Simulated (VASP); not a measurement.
Calculation: PBE GGA, VASP's PBE PAW potentials (set 64) (plane waves; VASP 6.6.1).

Input for VASP

INCAR:
```
ISMEAR = 1   ! Methfessel-Paxton
LMAXMIX = 4   ! l cut-off of mixed one-centre charges
SIGMA = 0.1
GGA = PE   ! PBE
EDIFF = 1E-6   ! SCF stop (eV)
ISIF = 3
LCHARG = .False.
NSW = 40   ! most ionic steps
EDIFFG = -0.02   ! ionic stop
ALGO = Normal
PSTRESS = 300
LASPH = .True.
LWAVE = .False.
PREC = Accurate
ENCUT = 620   ! plane-wave cut-off (eV)
IBRION = 2   ! conjugate gradients
SYSTEM = ZrN
LREAL = .False.
NELM = 100
```

**POSCAR**
```
ZrN
1
    0.0000000000     2.2244290868     2.2244290868
    2.2244290868    -0.0000000000     2.2244290868
    2.2244290868     2.2244290868     0.0000000000
Zr N
1 1
Direct
  1.0000000000   1.0000000000   1.0000000000
  0.5000000000   0.5000000000   0.5000000000
```

File KPOINTS:
```
Regular mesh
0
G
14 14 14
0 0 0
```

POTCAR, in this order: Zr_sv N (PBE.64 set). Program: vasp_std.

Task: Estimate the energy per atom (σ→0), band gap (on the k-mesh).

Result: 
```
Property                                                     Value
------------------------  ----------------------------------------
energy per atom (σ→0)                              -10.086 eV/atom
band gap (on the k-mesh)  none (metal, semimetal or under 0.01 eV)
```

File OSZICAR:
```
...
DAV:   7    -0.201858185489E+02    0.27145E-01   -0.99945E-01  3380   0.868E+00    0.794E+00
DAV:   8    -0.201790555664E+02    0.67630E-02   -0.16044E-01  3016   0.412E+00    0.148E+00
DAV:   9    -0.201722120159E+02    0.68436E-02   -0.44412E-02  3264   0.152E+00    0.476E-01
DAV:  10    -0.201722153460E+02   -0.33301E-05   -0.28253E-03  2868   0.672E-01    0.213E-01
DAV:  11    -0.201722093696E+02    0.59764E-05   -0.19193E-04  2924   0.167E-01    0.338E-02
DAV:  12    -0.201722056104E+02    0.37592E-05   -0.46252E-06  3208   0.248E-02    0.314E-03
DAV:  13    -0.201722057920E+02   -0.18155E-06   -0.15105E-07  1620   0.498E-03
   1 F= -.16050316E+02 E0= -.16050010E+02  d E =-.160503E+02
```

The compound is ZrN in the rock salt structure. It was relaxed first under an external pressure of 30 GPa. The electron count is odd and the run is not spin-polarised, which forces a metal. With PSTRESS set, F and E0 in the last line of OSZICAR include the pressure–volume term; the energy per atom above doesn't.
